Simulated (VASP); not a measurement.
The input files of a VASP run:

File KPOINTS:
```
Automatic mesh
0
Gamma
14 14 14
0 0 0
```

### INCAR
```
SYSTEM = HfN
PREC = Accurate; ENCUT = 600; LREAL = F
LASPH = T
EDIFF = 1E-7; NELM = 100; ALGO = Normal
LMAXMIX = 6
ISMEAR = 1; SIGMA = 0.1
GGA = PE
ISIF = 2
LWAVE = F; LCHARG = F
```

### POSCAR
```
HfN
3.2063390
  0.0070708906   0.7070890624   0.7070890624
  0.7070890624   0.0070708906   0.7070890624
  0.7141599530   0.7141599530   0.0000000000
Hf N
1 1
Direct
  0.0000000000   0.0000000000   0.0000000000
  0.5000000000   0.5000000000   0.5000000000
```

POTCAR, in this order: Hf_pv N (PBE.64 set). Program: vasp_std.

Problem. Translate this PBE calculation to Quantum ESPRESSO's pw.x.

Solution. One equivalent input (not run):
```
&CONTROL
  calculation = 'scf'
  pseudo_dir = './pseudo'
  outdir = './out'
  tprnfor = .true.
  tstress = .true.
/
&SYSTEM
  ibrav = 0
  nat = 2
  ntyp = 2
  ecutwfc = 84
  occupations = 'smearing'
  smearing = 'methfessel-paxton'
  degauss = 0.00735
  input_dft = 'pbe'
/
&ELECTRONS
  conv_thr = 7.3e-09
  electron_maxstep = 100
/
ATOMIC_SPECIES
  Hf 178.490 Hf.upf
  N 14.007 N.upf
CELL_PARAMETERS angstrom
     0.0226717    2.2671672    2.2671672
     2.2671672    0.0226717    2.2671672
     2.2898389    2.2898389    0.0000000
ATOMIC_POSITIONS crystal
  Hf   0.0000000  0.0000000  0.0000000
  N    0.5000000  0.5000000  0.5000000
K_POINTS automatic
  14 14 14 0 0 0
```
The two are equivalent in intent, not identical: the potentials are each code's own (VASP's PAW set, PseudoDojo norm-conserving files in pw.x), so ENCUT and ecutwfc are chosen apart and not converted; conv_thr bounds pw.x's estimated SCF error, while EDIFF bounds the energy change between steps.

The compound is HfN in the rock salt structure. This cell was strained or had an atom moved on purpose.
